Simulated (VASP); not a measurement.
Level of theory: PBEsol GGA, VASP's PBE PAW potentials (set 64) (plane waves; VASP).

VASP ran on this input.

KPOINTS:
```
Automatic
0
gamma
13 13 4
```

**INCAR**
```
# general
SYSTEM  = SnS2
PREC    = Accurate
ENCUT   = 400
LREAL   = .FALSE.
LASPH   = .TRUE.
NBANDS  = 93

# electronic loop
EDIFF   = 1E-7   # SCF stop (eV)
NELM    = 100   # most electronic steps
ALGO    = Normal   # blocked Davidson
LMAXMIX = 4   # l cut-off of mixed one-centre charges

# smearing
ISMEAR  = 0
SIGMA   = 0.01

# functional
GGA     = PS   # PBEsol

# output
LWAVE   = .FALSE.
LCHARG  = .FALSE.
NEDOS   = 1001   # DOS grid

# other
LOPTICS = .TRUE.
CSHIFT  = 0.1
```

POSCAR:
```
SnS2
12.0728590
  0.3022903254   0.0000000000   0.0000000000
 -0.1511451627   0.2617910622   0.0000000000
  0.0000000000   0.0000000000   1.0000000166
Sn S
2 4
Direct
  0.3333330000   0.6666670000   0.6250193477
  0.6666670000   0.3333330000   0.1250193477
  0.6666670000   0.3333330000   0.7471690451
  0.3333330000   0.6666670000   0.2471690451
  0.0000000000   0.0000000000   0.0028116071
  0.0000000000   0.0000000000   0.5028116071
```

POTCAR, in this order: Sn_d S (PBE.64 set). Program: vasp_std.

Q: What will the output report for the number of irreducible k-points (NKPTS), largest plane-wave count, number of space-group operations, FFT grid (NGX, NGY, NGZ)?

A: 
```json
{
  "number of irreducible k-points (NKPTS)": "63",
  "largest_plane_wave_count": "2558",
  "number_of_space_group_operations": "12",
  "FFT grid (NGX, NGY, NGZ)": "24 × 24 × 80"
}
```

The structure comes from a computed database's SnS2 entry (P6_3mc); how it stands against other phases isn't given here. It was relaxed first.
